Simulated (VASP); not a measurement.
# LuTe (space group P-6m2): computed properties

These are PBEsol GGA, VASP's PBE PAW potentials (set 64) (plane waves; VASP) values and carry that method's errors.

```
Quantity                                                                                                 Value
----------------------------------  --------------------------------------------------------------------------
space group                                                                                        P-6m2 (187)
cell                                a = 3.954 Å, b = 3.954 Å, c = 3.936 Å, α = 90.00°, β = 90.00°, γ = 120.00°
volume per atom                                                                                 26.65 Å^3/atom
band gap (over mesh and band path)                                    none (metal, semimetal or under 0.01 eV)
band gap with spin-orbit coupling                                                              none (metallic)
density                                                                                             9.43 g/cm³
```

Space group P-6m2 (No. 187); a = 3.9541 Å, b = 3.9541 Å, c = 3.9358 Å, α = 90.00°, β = 90.00°, γ = 120.00°

| atom | site | symmetry | x | y | z |
|---|---|---|---|---|---|
| Lu | 1b | -6m2 | 0.0000 | 0.0000 | 0.5000 |
| Te | 1e | -6m2 | 0.6667 | 0.3333 | 0.0000 |

Unless said otherwise, spin-orbit coupling is left out, though it shifts the bands of the heavy elements here.

The structure comes from a computed database's LuTe entry (P-6m2); how it stands against other phases isn't given here. It was relaxed first. Symmetry was kept, so distortions that lower it aren't found. The electron count is odd and the run is not spin-polarised, which forces a metal.
